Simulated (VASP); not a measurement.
# LiIF (Imm2) in VASP: single point with PBEsol

Aim: the single point of LiIF with PBEsol.

Everything below comes from runs of VASP 6.6.1. Logs are shortened: lines on timing, memory, paths and dates and some standing lists are left out, and cuts for length are marked.

## 1. The cell of the first run

Symmetry: Imm2, No. 44, orthorhombic system. Conventional cell: a = 3.770 Å, b = 18.768 Å, c = 3.770 Å, α = 90.00°, β = 90.00°, γ = 90.00°. Within 2.3 Å of Li (site symmetry m) lie 1 F at 1.76 Å. I (site symmetry m) has 1 F at 2.55 Å and 1 I at 2.72 Å within 3.4 Å. Within 2.3 Å of F (site symmetry m) lie 1 Li at 1.76 Å.

## 2. Single point, PBEsol (mode frozen in, largest shift 0.14 Å)

File INCAR:

```
ALGO     = Normal         # electronic algorithm
EDIFF    = 1E-6           # SCF threshold, eV
ENCUT    = 520            # plane-wave cutoff, eV
GGA      = PS             # functional
ISIF     = 2              # what is computed and relaxed
ISMEAR   = 1              # smearing method
KPAR     = 4            
LASPH    = True           # aspherical terms in the spheres
LCHARG   = False          # write CHGCAR
LREAL    = False          # projectors in reciprocal space
LWAVE    = False          # write WAVECAR
NBANDS   = 26             # bands
NELM     = 80             # most SCF steps
PREC     = Accurate       # precision mode
SIGMA    = 0.2            # smearing width, eV
```

File KPOINTS:

```
k-points
0
Gamma
  16 16 16
```

File POSCAR:

```
LiIF
1.0
   -1.8848548393      1.8848548393      9.3838544563
    1.8848548393     -1.8848548393      9.3838544563
    1.8848548393      1.8848548393     -9.3838544563
Li I F
2 2 2
Direct
    0.6982081847      0.7353463231      0.0371381385
    0.3017918153      0.3389299538      0.0371381385
    0.0723722315      0.0724812922      0.0001090606
    0.9276277685      0.9277368291      0.0001090606
    0.7915870333      0.7772922023     -0.0142948311
    0.2084129667      0.1941181356     -0.0142948311
```

Potentials or basis: VASP PAW PBE potentials, release 64 (Li_sv, I, F).

Started as:

```sh
cat potpaw_PBE.64/Li_sv/POTCAR potpaw_PBE.64/I/POTCAR potpaw_PBE.64/F/POTCAR > POTCAR
mpirun -np 4 vasp_std > vasp.out
```

OUTCAR:

```text
EDIFF = 1E-6
   ENCUT = 520
   GGA = PS
   ISIF = 2
   ISMEAR = 1
   LASPH = True
   LREAL = False
   NELM = 80
   PREC = Accurate

 ion  position               nearest neighbor table
   1  0.698  0.735  0.037-   5 1.76
   2  0.302  0.339  0.037-   6 1.76
   3  0.072  0.072  0.000-   6 2.55   4 2.72
   4  0.928  0.928  0.000-   5 2.55   3 2.72
   5  0.792  0.777  0.986-   1 1.76   4 2.55
   6  0.208  0.194  0.986-   2 1.76   3 2.55

  LATTYP: Found a body centered tetragonal cell.
 ALAT       =     3.7697096786
 C/A-ratio  =     4.9785555156

  Lattice vectors:

 A1 = (  -1.8848548393,   1.8848548393,   9.3838544563)
 A2 = (   1.8848548393,  -1.8848548393,   9.3838544563)
 A3 = (   1.8848548393,   1.8848548393,  -9.3838544563)

Analysis of symmetry for initial positions (statically):
=====================================================================
 Subroutine PRICEL returns:
 Original cell was already a primitive cell.

 Routine SETGRP: Setting up the symmetry group for a
 body centered tetragonal supercell.

 Subroutine GETGRP returns: Found  4 space group operations
 (whereof  4 operations were pure point group operations)
 out of a pool of 16 trial point group operations.

The static configuration has the point symmetry C_2v.

Analysis of symmetry for dynamics (positions and initial velocities):
=====================================================================
 Subroutine PRICEL returns:
 Original cell was already a primitive cell.

 Routine SETGRP: Setting up the symmetry group for a
 body centered tetragonal supercell.

 Subroutine GETGRP returns: Found  4 space group operations
 (whereof  4 operations were pure point group operations)
 out of a pool of 16 trial point group operations.

The dynamic configuration has the point symmetry C_2v.

 Subroutine INISYM returns: Found  4 space group operations
 (whereof  4 operations are pure point group operations),
 and found     1 'primitive' translations

----------------------------------------------------------------------------------------

                                     Primitive cell

  volume of cell :     133.3512

  direct lattice vectors                    reciprocal lattice vectors
    -1.884854839  1.884854839  9.383854456     0.000000000  0.265272418  0.053283009
     1.884854839 -1.884854839  9.383854456     0.265272418  0.000000000  0.053283009
     1.884854839  1.884854839 -9.383854456     0.265272418  0.265272418  0.000000000

  length of vectors
     9.755105329  9.755105329  9.755105329     0.270570757  0.270570757  0.375151851

  position of ions in fractional coordinates (direct lattice)
     0.698208185  0.735346323  0.037138138
     0.301791815  0.338929954  0.037138138
     0.072372231  0.072481292  0.000109061
     0.927627769  0.927736829  0.000109061
     0.791587033  0.777292202  0.985705169
     0.208412967  0.194118136  0.985705169

  ion indices of the primitive-cell ions
   primitive index   ion index
                 1           1
                 2           2
                 3           3
                 4           4
                 5           5
                 6           6

----------------------------------------------------------------------------------------

 KPOINTS: k-points

Automatic generation of k-mesh.
 Grid dimensions read from file:
 generate k-points for:   16   16   16

 Generating k-lattice:

  Cartesian coordinates                     Fractional coordinates (reciprocal lattice)
     0.000000000  0.016579526  0.003330188     0.062500000  0.000000000 -0.000000000
     0.016579526  0.000000000  0.003330188     0.000000000  0.062500000 -0.000000000
     0.016579526  0.016579526  0.000000000     0.000000000  0.000000000  0.062500000

  Length of vectors
     0.016910672  0.016910672  0.023446991

  Shift w.r.t. Gamma in fractional coordinates (k-lattice)
     0.000000000  0.000000000  0.000000000

 Subroutine IBZKPT returns following result:
 ===========================================

 Found    621 irreducible k-points:

 Following reciprocal coordinates:
            Coordinates               Weight
  0.000000  0.000000  0.000000      1.000000
  0.062500  0.000000  0.000000      4.000000
  0.000000  0.062500  0.000000      4.000000
  0.125000  0.000000  0.000000      4.000000
  0.000000  0.125000  0.000000      4.000000
  0.187500 -0.000000  0.000000      4.000000
[... 16 lines left out ...]
  0.250000  0.062500  0.000000      8.000000
  0.000000  0.312500 -0.062500      8.000000
 [... further k-points ...]
   k-points           NKPTS =    621   k-points in BZ     NKDIM =    621   number of bands    NBANDS=     26
   number of dos      NEDOS =    301   number of ions     NIONS =      6
   total plane-waves  NPLWV = 512000
   dimension x,y,z NGX =    80 NGY =   80 NGZ =   80
   dimension x,y,z NGXF=   160 NGYF=  160 NGZF=  160
   ions per type =               2   2   2
   NGX,Y,Z   is equivalent  to a cutoff of  13.63, 13.63, 13.63 a.u.
   NGXF,Y,Z  is equivalent  to a cutoff of  27.27, 27.27, 27.27 a.u.
 SYSTEM =  unknown system
   PREC   = accura    normal or accurate (medium, high low for compatibility)
   ISTART =      0    job   : 0-new  1-cont  2-samecut
   ICHARG =      2    charge: 1-file 2-atom 10-const
   ISPIN  =      1    spin polarized calculation?
   LNONCOLLINEAR =      F non collinear calculations
   LSORBIT =      F    spin-orbit coupling
   LASPH  =      T    aspherical Exc in radial PAW
   ENCUT  =  520.0 eV  38.22 Ry    6.18 a.u.  18.14 18.14 18.14*2*pi/ulx,y,z
   NELM   =     80;   NELMIN=  2; NELMDL= -5     # of ELM steps
   EDIFF  = 0.1E-05   stopping-criterion for ELM
   LREAL  =      F    real-space projection
   EDIFFG = 0.1E-04   stopping-criterion for IOM
   NSW    =      0    number of steps for IOM
   IBRION =     -1    ionic relax: 0-MD 1-quasi-New 2-CG
   NFREE  =      0    steps in history (QN), initial steepest desc. (CG)
   ISIF   =      2    stress and relaxation
   ISYM   =      2    0-nonsym 1-usesym 2-fastsym
   POTIM  = 0.5000    time-step for ionic-motion
   TEBEG  =    0.0;   TEEND  =   0.0 temperature during run
   PSTRESS=    0.0 pullay stress
   NELECT =      34.0000    total number of electrons
   NUPDOWN=      -1.0000    fix difference up-down
   EMIN   =  10.00;   EMAX   =-10.00  energy-range for DOS
   EFERMI =   0.00;   METHOD = LEGACY
   ISMEAR =     1;   SIGMA  =   0.20  broadening in eV -4-tet -1-fermi 0-gaus
   EFERMI_NEDOS =   21; number of points for ismear=-14 and -15
   IALGO  =     38    algorithm
   IMIX   =      4    mixing-type and parameters
     AMIX     =   0.40;   BMIX     =  1.00
     AMIX_MAG =   1.60;   BMIX_MAG =  1.00
  volume/ion in A,a.u.               =      22.23       149.98
  Fermi-wavevector in a.u.,A,eV,Ry     =   1.038091  1.961708 14.662087  1.077633
  Thomas-Fermi vector in A             =   2.172559
   LORBIT       =      0    0 simple, 1 ext, 2 COOP (PROOUT), +10 PAW based schemes
   GGA     = PS    functional components
   LHFCALC =     F    Hartree Fock is set to
   AEXX    =    0.0000 exact exchange contribution
   IVDW    =     0    specifies the selected vdW correction
   LEPSILON=     F    determine dielectric tensor
   LRPA    =     F    only Hartree local field effects (RPA)
 non-spin polarized calculation
 Methfessel and Paxton  Order N= 1 SIGMA  =   0.20
  energy-cutoff  :      520.00
  volume of cell :      133.35
 maximum number of plane-waves:      3622
 NGX is ok and might be reduce to    80
   NGX = 37   NGY = 37   NGZ = 37

 number of electron      33.9999995 magnetization

 Free energy of the ion-electron system (eV)
  ---------------------------------------------------
  ext. energy  EPLUGINS =         0.00000000
  ---------------------------------------------------
  free energy    TOTEN  =       -20.62671913 eV

  energy without entropy =      -20.63056653  energy(sigma->0) =      -20.62800159

 E-fermi :   2.8879     XC(G=0):  -8.1782

 val. band max:        2.8126804052   @ k =  -0.2500   0.2500  -0.2500
 cond. band min:       2.8974602443   @ k =   0.5000   0.5000   0.5000
 fundamental gap:      0.0847798391
 Fermi energy:         2.8879163847

 k-point     1 :       0.0000    0.0000    0.0000
  band No.  band energies     occupation
      1     -42.9959      2.00000
      2     -42.9894      2.00000
      3     -20.1603      2.00000
      4     -19.9535      2.00000
      5     -11.5855      2.00000
      6      -9.6667      2.00000
[... 18 lines left out ...]
     25      11.1797      0.00000
     26      11.2097      0.00000

 k-point     2 :       0.0625    0.0000    0.0000
  band No.  band energies     occupation
      1     -42.9958      2.00000
      2     -42.9895      2.00000
      3     -20.1578      2.00000
      4     -19.9549      2.00000
      5     -11.5715      2.00000
      6      -9.6519      2.00000
[... 18 lines left out ...]
     25      11.2212      0.00000
     26      11.3472      0.00000

 k-point     3 :       0.0000    0.0625    0.0000
  band No.  band energies     occupation
      1     -42.9958      2.00000
      2     -42.9895      2.00000
      3     -20.1578      2.00000
      4     -19.9549      2.00000
      5     -11.5715      2.00000
      6      -9.6519      2.00000
[... 18 lines left out ...]
     25      11.1976      0.00000
     26      11.3546      0.00000

 k-point     4 :       0.1250    0.0000    0.0000
  band No.  band energies     occupation
      1     -42.9956      2.00000
      2     -42.9896      2.00000
      3     -20.1504      2.00000
      4     -19.9592      2.00000
      5     -11.5310      2.00000
      6      -9.6092      2.00000
[... 18 lines left out ...]
     25      11.1975      0.00000
     26      11.3079      0.00000
[... 496 lines left out ...]
      1     -42.9952      2.00000
      2     -42.9899      2.00000
      3     -20.1361      2.00000
      4     -19.9672      2.00000
      5     -11.4550      2.00000
      6      -9.5292      2.00000
[... 18 lines left out ...]
     25      10.6193      0.00000
     26      11.2776      0.00000

 k-point    23 :       0.2500    0.0625    0.0000
  band No.  band energies     occupation
      1     -42.9947      2.00000
      2     -42.9902      2.00000
      3     -20.1206      2.00000
      4     -19.9768      2.00000
      5     -11.3793      2.00000
      6      -9.4484      2.00000
[... 18 lines left out ...]
     25      10.6633      0.00000
     26      11.2278      0.00000

 k-point    24 :       0.0000    0.3125   -0.0625
  band No.  band energies     occupation
      1     -42.9947      2.00000
      2     -42.9902      2.00000
      3     -20.1204      2.00000
      4     -19.9767      2.00000
      5     -11.3794      2.00000
      6      -9.4487      2.00000
[... 18 lines left out ...]
     25      10.6615      0.00000
     26      11.2337      0.00000

 [... further k-points ...]
[... 5 lines left out ...]
  --------------------------------------------------------------------------------------
  -------------------------------------------------------------------------------------
  Total       -0.0099587     -0.2030566     -0.1130989      0.0000000      0.0000000      0.0000000
  in kB       -0.1196515     -2.4396680     -1.3588515      0.0000000      0.0000000      0.0000000
  external PRESSURE =      -1.3060570 kB  Pullay stress =       0.0000000 kB

 VOLUME and BASIS-vectors are now :
 -----------------------------------------------------------------------------
  energy-cutoff  :      520.00
  volume of cell :      133.35
      direct lattice vectors                 reciprocal lattice vectors
    -1.884854839  1.884854839  9.383854456     0.000000000  0.265272418  0.053283009
     1.884854839 -1.884854839  9.383854456     0.265272418  0.000000000  0.053283009
     1.884854839  1.884854839 -9.383854456     0.265272418  0.265272418  0.000000000

 POSITION                                       TOTAL-FORCE (eV/Angst)
 -----------------------------------------------------------------------------------
      0.14000      0.00000     13.10377         0.193665     -0.000000      0.004388
      0.14000      0.00000      5.66394         0.193665     -0.000000     -0.004388
      0.00041     -0.00000      1.35826         0.010354      0.000000      0.005898
      0.00041      0.00000     17.40945         0.010354      0.000000     -0.005898
      1.83097      1.88485      5.47242        -0.204019     -0.000000     -0.001120
      1.83097      1.88485     -5.47242        -0.204019      0.000000      0.001120
 -----------------------------------------------------------------------------------
    total drift:                               -0.000072      0.000003     -0.000001

  FREE ENERGIE OF THE ION-ELECTRON SYSTEM (eV)
  ---------------------------------------------------
  free  energy   TOTEN  =       -20.6267191259 eV

  energy  without entropy=      -20.6305665296  energy(sigma->0) =      -20.62800159
```

Wall time 87 min (4 MPI ranks of Intel Xeon Platinum 8488C (Sapphire Rapids), shared host); peak memory 2.4 GiB.

What came out:

| Property | Result |
| --- | --- |
| Free energy | -20.6267 eV |
| Largest force | 0.204 eV/Å |
| Band gap on the k mesh | 0.08 eV, indirect (least direct gap 0.47 eV) |

Forces on the atoms (eV/Å):
```
Li   0.194  0.000  0.004
Li   0.194  0.000 -0.004
I    0.010  0.000  0.006
I    0.010  0.000 -0.006
F   -0.204  0.000 -0.001
F   -0.204  0.000  0.001
```

Levels at points of the mesh, in eV from the valence-band top:
```csv
k point,band 15,band 16,band 17,band 18,band 19,band 20
"(0.00, 0.00, 0.00)",-1.78,-0.38,-0.38,0.47,2.77,4.13
"(0.50, 0.00, 0.00)",-3.05,-1.40,0.00,1.05,3.58,4.87
"(0.00, 0.50, 0.00)",-3.05,-1.40,0.00,1.05,3.57,4.85
"(0.50, 0.50, 0.00)",-2.94,-2.62,-2.56,1.64,2.81,3.79
"(0.50, 0.50, 0.50)",-1.79,-0.38,-0.38,0.08,3.27,3.80
```

Caveat: the cell differs from its parent crystal (mode frozen in, largest shift 0.14 Å); the cutoff is under 1.25 times the usual one of these potentials, so pressure, stress and relaxed cells hold a basis-set (Pulay) error; the PAW data sets were made with another functional, which shifts forces and pressure a little; spin-orbit coupling is left out, which moves the levels of the heavy elements. A k mesh can miss the band edges.
